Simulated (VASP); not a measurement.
# AgSn32C32 (a cell with a defect) in VASP: single point with PBEsol

Aim: the single point of AgSn32C32 (a cell with a defect) with PBEsol.

Program: VASP 6.6.1. These are calculated values, not measurements. Logs are shortened: lines on timing, memory, paths and dates and some standing lists are left out, and cuts for length are marked.

### 1 The cell of the first run

The cell holds a defect, 65 atoms: a = 10.068 Å, b = 10.068 Å, c = 10.068 Å, α = 90.00°, β = 90.00°, γ = 90.00°.

### 2 Single point, PBEsol

Contents of INCAR:

```
PREC = Accurate
ENCUT = 520
EDIFF = 1E-7
ISMEAR = -1
SIGMA = 0.05
LREAL = Auto
LASPH = True
NELM = 80
ALGO = Normal
ISIF = 2
LWAVE = False
LCHARG = True
GGA = PS
LELF = True
LVHAR = True
NELECT = 586.0
ISYM = 0
NBANDS = 332
NCORE = 4
```

Contents of KPOINTS:

```
Automatic mesh
0
Gamma
  1 1 1
  0.25 0.25 0.25
```

Contents of POSCAR:

```
AgSn32C32
1.0
   10.0679620000      0.0000000000      0.0000000000
    0.0000000000     10.0679620000      0.0000000000
    0.0000000000      0.0000000000     10.0679620000
Sn C Ag
32 32 1
Direct
    0.0002350000      0.9997140000      0.0003420000
    0.0000080000      0.9995160000      0.4989720000
    0.0003800000      0.4997650000      0.0025060000
    0.0001630000      0.4995240000      0.4970030000
    0.5002840000      0.9998670000      0.0025420000
    0.5000750000      0.9996080000      0.4970310000
    0.5006220000      0.5000640000      0.0149620000
    0.4999900000      0.4995150000      0.4846360000
    0.2496920000      0.2491650000      0.0001710000
    0.2468610000      0.2463250000      0.4964050000
    0.2475830000      0.7524650000      0.0025580000
    0.2497040000      0.7501160000      0.4992260000
    0.7530300000      0.2470660000      0.0025010000
    0.7506270000      0.2491690000      0.4992090000
    0.7510240000      0.7505070000      0.0005410000
    0.7529640000      0.7524670000      0.4971030000
    0.2494710000      0.9995380000      0.2495860000
    0.2474880000      0.9995880000      0.7495950000
    0.2475270000      0.4995470000      0.2496590000
    0.2352480000      0.4995450000      0.7495520000
    0.7508440000      0.9997270000      0.2497730000
    0.7529980000      0.9998280000      0.7497910000
    0.7530260000      0.4997770000      0.2498420000
    0.7655260000      0.5000920000      0.7501080000
    0.0000370000      0.2489070000      0.2495720000
    0.0001540000      0.2469770000      0.7495600000
    0.0002410000      0.7503160000      0.2497750000
    0.0003480000      0.7524440000      0.7498050000
    0.5000810000      0.2470020000      0.2496470000
    0.5000150000      0.2345950000      0.7495760000
    0.5002700000      0.7524710000      0.2498610000
    0.5005670000      0.7649780000      0.7501920000
    0.1250520000      0.1245110000      0.1247800000
    0.1241860000      0.1236510000      0.6242330000
    0.1245470000      0.6251090000      0.1255130000
    0.1215320000      0.6269690000      0.6222570000
    0.6256480000      0.1240360000      0.1255110000
    0.6275230000      0.1210060000      0.6222590000
    0.6280180000      0.6275010000      0.1286160000
    0.6305780000      0.6300770000      0.6205070000
    0.3727730000      0.3722880000      0.1280330000
    0.3694640000      0.3688920000      0.6189230000
    0.3748950000      0.8753670000      0.1254200000
    0.3727930000      0.8780170000      0.6222950000
    0.8759190000      0.3743700000      0.1254110000
    0.8785360000      0.3722410000      0.6223000000
    0.8754920000      0.8749660000      0.1250330000
    0.8758900000      0.8753580000      0.6244460000
    0.3747260000      0.1236860000      0.3737050000
    0.3727000000      0.1209870000      0.8770470000
    0.3727100000      0.6270060000      0.3710400000
    0.3709760000      0.6300970000      0.8800630000
    0.8752430000      0.1245430000      0.3745990000
    0.8759890000      0.1240300000      0.8751600000
    0.8759720000      0.6251090000      0.3741050000
    0.8790800000      0.6275000000      0.8776000000
    0.1242040000      0.3741500000      0.3736800000
    0.1215550000      0.3722450000      0.8770290000
    0.1250670000      0.8747500000      0.3746020000
    0.1245450000      0.8753900000      0.8751790000
    0.6275420000      0.3722450000      0.3710340000
    0.6305220000      0.3703280000      0.8800980000
    0.6256310000      0.8754280000      0.3740750000
    0.6280430000      0.8786250000      0.8775810000
    0.4996960000      0.4989660000      0.7489320000
```

Potentials or basis: VASP PAW PBE potentials, release 64 (Sn_d, C, Ag).

Started as:

```
cat potpaw_PBE.64/Sn_d/POTCAR potpaw_PBE.64/C/POTCAR potpaw_PBE.64/Ag/POTCAR > POTCAR
mpirun -np 4 vasp_std > vasp.out
```

OUTCAR:

```text
PREC = Accurate
   ENCUT = 520
   EDIFF = 1E-7
   ISMEAR = -1
   LREAL = Auto
   LASPH = True
   NELM = 80
   ISIF = 2
   GGA = PS
   NELECT = 586.0
   ISYM = 0

 ion  position               nearest neighbor table
   1  0.000  1.000  0.000-  54 2.17  60 2.17  33 2.17  47 2.18  13 3.52  11 3.52  22 3.54  28 3.54
                            18 3.55  26 3.55  15 3.55  25 3.55  17 3.55  21 3.55  27 3.55   9 3.55
   2  0.000  1.000  0.499-  34 2.17  48 2.17  53 2.17  59 2.18  10 3.51  16 3.52  22 3.54  28 3.54
                            26 3.55  18 3.55  21 3.55  27 3.55  25 3.55  17 3.55  14 3.55  12 3.55
   3  0.000  0.500  0.003-  35 2.17  45 2.17  56 2.17  58 2.18  24 3.47  20 3.48  19 3.52  23 3.52
                            27 3.54  25 3.54   9 3.56  11 3.56  13 3.56  15 3.56  28 3.60  26 3.60
   4  0.000  0.500  0.497-  55 2.17  57 2.17  36 2.17  46 2.18  20 3.47  24 3.47  23 3.52  19 3.52
                            27 3.55  25 3.55  14 3.56  10 3.56  12 3.56  16 3.56  26 3.60  28 3.60
   5  0.500  1.000  0.003-  37 2.17  43 2.17  64 2.17  50 2.18  32 3.47  30 3.47  29 3.52  31 3.52
                            21 3.54  17 3.54   9 3.56  13 3.56  15 3.56  11 3.56  22 3.60  18 3.60
   6  0.500  1.000  0.497-  63 2.17  49 2.17  38 2.17  44 2.18  30 3.47  32 3.48  31 3.52  29 3.52
                            21 3.55  17 3.55  12 3.56  10 3.56  16 3.56  14 3.56  18 3.60  22 3.60
   7  0.501  0.500  0.015-  39 2.14  41 2.15  62 2.29  52 2.29  65 2.68  23 3.47  31 3.47  29 3.47
                            19 3.48  15 3.57   9 3.58  13 3.60  11 3.60
   8  0.500  0.500  0.485-  51 2.14  61 2.14  42 2.30  40 2.31  65 2.66  19 3.47  29 3.47  31 3.47
                            23 3.48  12 3.57  14 3.57  16 3.60  10 3.61
   9  0.250  0.249  0.000-  33 2.17  41 2.17  50 2.18  58 2.18   1 3.55  17 3.55  25 3.55  29 3.56
[... 67 lines left out ...]
  53  0.875  0.125  0.375-  14 2.17  21 2.17   2 2.17  25 2.18
  54  0.876  0.124  0.875-  22 2.17  26 2.17  13 2.17   1 2.17
  55  0.876  0.625  0.374-  23 2.17   4 2.17  16 2.17  27 2.17
  56  0.879  0.627  0.878-  24 2.14   3 2.17  15 2.17  28 2.17
  57  0.124  0.374  0.374-   4 2.17  19 2.17  10 2.17  25 2.17
  58  0.122  0.372  0.877-  20 2.14  26 2.18   3 2.18   9 2.18
  59  0.125  0.875  0.375-  12 2.17  27 2.17   2 2.18  17 2.18
  60  0.125  0.875  0.875-  28 2.17  18 2.17  11 2.17   1 2.17
  61  0.628  0.372  0.371-   8 2.14  29 2.17  23 2.18  14 2.18
  62  0.631  0.370  0.880-  13 2.14  65 2.27   7 2.29  24 2.30  30 2.31
  63  0.626  0.875  0.374-  31 2.17   6 2.17  16 2.17  21 2.17
  64  0.628  0.879  0.878-  32 2.15  22 2.17   5 2.17  15 2.17
  65  0.500  0.499  0.749-  42 2.27  40 2.27  62 2.27  52 2.27   8 2.66  30 2.66  20 2.66  24 2.68
                            32 2.68   7 2.68

IMPORTANT INFORMATION: All symmetrisations will be switched off!
NOSYMM: (Re-)initialisation of all symmetry stuff for point group C_1.

----------------------------------------------------------------------------------------

                                     Primitive cell

  volume of cell :    1020.5275

  direct lattice vectors                    reciprocal lattice vectors
    10.067962000  0.000000000  0.000000000     0.099324968  0.000000000  0.000000000
[... 208 lines left out ...]
   IALGO  =     38    algorithm
   IMIX   =      4    mixing-type and parameters
     AMIX     =   0.40;   BMIX     =  1.00
     AMIX_MAG =   1.60;   BMIX_MAG =  1.00
  volume/ion in A,a.u.               =      15.70       105.95
  Fermi-wavevector in a.u.,A,eV,Ry     =   1.360711  2.571370 25.191644  1.851534
  Thomas-Fermi vector in A             =   2.487349
   LORBIT       =      0    0 simple, 1 ext, 2 COOP (PROOUT), +10 PAW based schemes
   GGA     = PS    functional components
   LHFCALC =     F    Hartree Fock is set to
   AEXX    =    0.0000 exact exchange contribution
   IVDW    =     0    specifies the selected vdW correction
   LEPSILON=     F    determine dielectric tensor
   LRPA    =     F    only Hartree local field effects (RPA)
 non-spin polarized calculation
  energy-cutoff  :      520.00
  volume of cell :     1020.53
 maximum number of plane-waves:     27460
 NGX is ok and might be reduce to    80
   NGX = 37   NGY = 37   NGZ = 37

 number of electron     586.0000118 magnetization

 Free energy of the ion-electron system (eV)
  ---------------------------------------------------
  ext. energy  EPLUGINS =         0.00000000
  ---------------------------------------------------
  free energy    TOTEN  =      -403.07139214 eV

  energy without entropy =     -403.07139210  energy(sigma->0) =     -403.07139212

 E-fermi :   8.9624     XC(G=0): -11.1341

 val. band max:        8.0151563333   @ k =  -0.2500   0.2500   0.2500
 cond. band min:       9.8818860488   @ k =   0.2500  -0.2500   0.2500
 fundamental gap:      1.8667297155
 Fermi energy:         8.9624169224

 k-point     1 :       0.2500    0.2500    0.2500
  band No.  band energies     occupation
      1     -13.0148      2.00000
      2     -13.0145      2.00000
      3     -13.0122      2.00000
      4     -12.9869      2.00000
      5     -12.9864      2.00000
      6     -12.9863      2.00000
[... 1221 lines left out ...]
    304      11.0007      0.00000
    305      11.1267      0.00000
 [bands above 305 left out]

------------------------ aborting loop because EDIFF is reached ----------------------------------------

  FORCE on cell =-STRESS in cart. coord.  units (eV):
  Direction    XX          YY          ZZ          XY          YZ          ZX
  --------------------------------------------------------------------------------------
  -------------------------------------------------------------------------------------
  Total        3.1157600      3.0888045      3.0889383      0.1574595      0.1599090      0.1817503
  in kB        4.8915881      4.8492692      4.8494794      0.2472036      0.2510492      0.2853389
  external PRESSURE =       4.8634456 kB  Pullay stress =       0.0000000 kB

 VOLUME and BASIS-vectors are now :
 -----------------------------------------------------------------------------
  energy-cutoff  :      520.00
  volume of cell :     1020.53
      direct lattice vectors                 reciprocal lattice vectors
    10.067962000  0.000000000  0.000000000     0.099324968  0.000000000  0.000000000
     0.000000000 10.067962000  0.000000000     0.000000000  0.099324968  0.000000000
     0.000000000  0.000000000 10.067962000     0.000000000  0.000000000  0.099324968

 POSITION                                       TOTAL-FORCE (eV/Angst)
 -----------------------------------------------------------------------------------
      0.00237     10.06508      0.00344        -0.001412      0.001427     -0.002247
      0.00008     10.06309      5.02363        -0.001244     -0.003759      0.006495
      0.00383      5.03162      0.02523        -0.008223     -0.006402      0.006672
      0.00164      5.02919      5.00381        -0.003580      0.004153     -0.005109
      5.03684     10.06662      0.02559        -0.013175     -0.005240      0.004032
      5.03474     10.06402      5.00409         0.004172     -0.000788     -0.007429
[... 57 lines left out ...]
      6.32311      8.84596      8.83545        -0.015547     -0.010407     -0.015400
      5.03092      5.02357      7.54022         0.012104      0.018628      0.025045
 -----------------------------------------------------------------------------------
    total drift:                               -0.027819      0.070948      0.057239

  FREE ENERGIE OF THE ION-ELECTRON SYSTEM (eV)
  ---------------------------------------------------
  free  energy   TOTEN  =      -403.0713921400 eV

  energy  without entropy=     -403.0713920953  energy(sigma->0) =     -403.07139212
```

Run time: 18 min. Hardware: 4 MPI ranks of AMD EPYC 7R43 (Zen 3), shared host; peak memory 0.45 GiB.

What came out:

```
Free energy   : -403.0714 eV
Largest force : 0.046 eV/Å
```

Forces in eV/Å, atoms in the order of the input:
```
Sn  -0.001  0.001 -0.002
Sn  -0.001 -0.004  0.006
Sn  -0.008 -0.006  0.007
Sn  -0.004  0.004 -0.005
Sn  -0.013 -0.005  0.004
Sn   0.004 -0.001 -0.007
Sn  -0.015 -0.010  0.006
Sn   0.023  0.013 -0.031
Sn  -0.012 -0.004 -0.007
Sn   0.008  0.005  0.002
Sn  -0.005 -0.013 -0.008
Sn  -0.012 -0.003 -0.006
Sn  -0.005 -0.019  0.000
Sn  -0.011 -0.004 -0.005
Sn  -0.010 -0.003 -0.002
Sn   0.002 -0.003 -0.016
Sn  -0.001 -0.006 -0.005
Sn  -0.014  0.000  0.007
Sn  -0.015  0.003  0.000
Sn  -0.042  0.012  0.016
Sn  -0.008 -0.003 -0.002
Sn   0.000 -0.006 -0.007
Sn  -0.002 -0.010 -0.005
Sn  -0.003 -0.014 -0.008
Sn  -0.003  0.005 -0.006
Sn  -0.001 -0.004  0.010
Sn  -0.002 -0.004  0.005
Sn  -0.008  0.005 -0.005
Sn   0.004 -0.004 -0.002
Sn   0.016 -0.030  0.012
Sn  -0.011  0.005 -0.002
Sn  -0.007  0.008 -0.016
C    0.003  0.000  0.002
C    0.010  0.009  0.003
C    0.008  0.000  0.003
C    0.013  0.018 -0.001
C    0.003  0.007  0.003
C    0.012  0.013  0.003
C   -0.013 -0.014 -0.010
C   -0.011 -0.012 -0.041
C    0.013  0.005  0.010
C    0.030  0.024  0.026
C    0.004  0.009  0.007
C    0.010  0.009  0.011
C    0.012  0.000  0.008
C    0.012  0.012  0.009
C    0.013  0.009  0.007
C    0.012  0.007 -0.005
C    0.004  0.010  0.013
C    0.002  0.008  0.014
C    0.003  0.014  0.009
C   -0.035 -0.021 -0.012
C    0.008 -0.001 -0.001
C    0.004  0.006 -0.005
C    0.006  0.001  0.001
C   -0.003 -0.013 -0.019
C    0.010  0.006  0.014
C    0.012 -0.004  0.014
C    0.003 -0.001 -0.003
C    0.007  0.007 -0.001
C    0.011  0.002  0.014
C   -0.007 -0.030 -0.015
C    0.004  0.007  0.001
C   -0.016 -0.010 -0.015
Ag   0.012  0.019  0.025
```

Levels at points of the mesh, in eV from the Fermi level:
```csv
k point,band 289,band 290,band 291,band 292,band 293,band 294,band 295,band 296,band 297,band 298
"(0.25, 0.25, 0.25)",-1.54,-1.39,-1.39,-0.95,-0.95,0.92,1.07,1.09,1.10,1.34
```

Caveat: the k points lie up to 0.62 Å⁻¹ apart; the cell carries a net charge on a neutralising background, which shifts energy and pressure; the cell is charged against a uniform background, so pressure and absolute levels hang on convention; the PAW data sets were made with another functional, which shifts forces and pressure a little; spin-orbit coupling is left out, which moves the levels of the heavy elements.
